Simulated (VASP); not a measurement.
A convergence study with VASP on BaF2 (fluorite): one setting is varied, all else stays as given below, so the limit is that of these other settings. The cell's lengths are 1 % over those of the tabulated start and one atom is moved, so it is off equilibrium.

```
BaF2
1.0
    0.00000     3.13100     3.13100
    3.13100     0.00000     3.13100
    3.13100     3.13100     0.00000
Ba F
1 2
Direct
  0.00000   0.00000   0.00000
  0.25000   0.25000   0.25000
  0.74032   0.75968   0.75968
```

These are PBE GGA, VASP's PBE PAW potentials (set 64) (plane waves; VASP 6.6.1) values and carry that method's errors. The tightest run used: 1000 eV cut-off, 7×7×7 Γ-centred mesh, Gaussian smearing of 0.050 eV, potentials Ba_sv F.

Gaps are read on the run's mesh, which can miss a band edge.

Q: The settings run are ENCUT = 250; ENCUT = 300; ENCUT = 350; ENCUT = 400; ENCUT = 450; ENCUT = 500; ENCUT = 550; ENCUT = 600; ENCUT = 650; ENCUT = 700; ENCUT = 750; ENCUT = 800; ENCUT = 850; ENCUT = 1000. From which on does the energy per atom stay within 0.002 eV/atom of the tightest run?

A: From ENCUT = 650 on: it is off by 0.0015 there and by no more than 0.002 in any finer run, while ENCUT = 600 is off by 0.0024.
```json
[
 {"setting": "ENCUT = 250", "E (eV/atom)": "-5.8625", "pressure (GPa)": "-90.85", "largest force (eV/Å)": "0.121", "gap on the mesh (eV)": "6.816", "plane waves": "560", "difference judged (eV/atom)": "0.1515"},
 {"setting": "ENCUT = 300", "E (eV/atom)": "-5.8252", "pressure (GPa)": "-40.86", "largest force (eV/Å)": "0.197", "gap on the mesh (eV)": "6.782", "plane waves": "739", "difference judged (eV/atom)": "0.1141"},
 {"setting": "ENCUT = 350", "E (eV/atom)": "-5.7340", "pressure (GPa)": "-16.52", "largest force (eV/Å)": "0.166", "gap on the mesh (eV)": "6.695", "plane waves": "941", "difference judged (eV/atom)": "0.0229"},
 {"setting": "ENCUT = 400", "E (eV/atom)": "-5.7196", "pressure (GPa)": "-5.23", "largest force (eV/Å)": "0.169", "gap on the mesh (eV)": "6.660", "plane waves": "1139", "difference judged (eV/atom)": "0.0086"},
 {"setting": "ENCUT = 450", "E (eV/atom)": "-5.7102", "pressure (GPa)": "-0.84", "largest force (eV/Å)": "0.173", "gap on the mesh (eV)": "6.647", "plane waves": "1363", "difference judged (eV/atom)": "0.0008"},
 {"setting": "ENCUT = 500", "E (eV/atom)": "-5.7074", "pressure (GPa)": "0.46", "largest force (eV/Å)": "0.172", "gap on the mesh (eV)": "6.643", "plane waves": "1580", "difference judged (eV/atom)": "0.0037"},
 {"setting": "ENCUT = 550", "E (eV/atom)": "-5.7076", "pressure (GPa)": "0.62", "largest force (eV/Å)": "0.172", "gap on the mesh (eV)": "6.643", "plane waves": "1823", "difference judged (eV/atom)": "0.0035"},
 {"setting": "ENCUT = 600", "E (eV/atom)": "-5.7086", "pressure (GPa)": "0.52", "largest force (eV/Å)": "0.171", "gap on the mesh (eV)": "6.646", "plane waves": "2085", "difference judged (eV/atom)": "0.0024"},
 {"setting": "ENCUT = 650", "E (eV/atom)": "-5.7095", "pressure (GPa)": "0.46", "largest force (eV/Å)": "0.172", "gap on the mesh (eV)": "6.647", "plane waves": "2320", "difference judged (eV/atom)": "0.0015"},
 {"setting": "ENCUT = 700", "E (eV/atom)": "-5.7103", "pressure (GPa)": "0.49", "largest force (eV/Å)": "0.172", "gap on the mesh (eV)": "6.649", "plane waves": "2637", "difference judged (eV/atom)": "0.0008"},
 {"setting": "ENCUT = 750", "E (eV/atom)": "-5.7106", "pressure (GPa)": "0.57", "largest force (eV/Å)": "0.172", "gap on the mesh (eV)": "6.650", "plane waves": "2875", "difference judged (eV/atom)": "0.0004"},
 {"setting": "ENCUT = 800", "E (eV/atom)": "-5.7109", "pressure (GPa)": "0.65", "largest force (eV/Å)": "0.172", "gap on the mesh (eV)": "6.651", "plane waves": "3170", "difference judged (eV/atom)": "0.0001"},
 {"setting": "ENCUT = 850", "E (eV/atom)": "-5.7110", "pressure (GPa)": "0.72", "largest force (eV/Å)": "0.172", "gap on the mesh (eV)": "6.651", "plane waves": "3479", "difference judged (eV/atom)": "0.0001"},
 {"setting": "ENCUT = 1000", "E (eV/atom)": "-5.7110", "pressure (GPa)": "0.76", "largest force (eV/Å)": "0.172", "gap on the mesh (eV)": "6.651", "plane waves": "4477", "difference judged (eV/atom)": "0.0000"}
]
```

Left out are rungs that failed or repeat a setting and relaxations that didn't move; long series are thinned to 24 rows.

The compound is BaF2 in the fluorite structure. The cell was not relaxed at this level, it is distorted from the ideal structure.
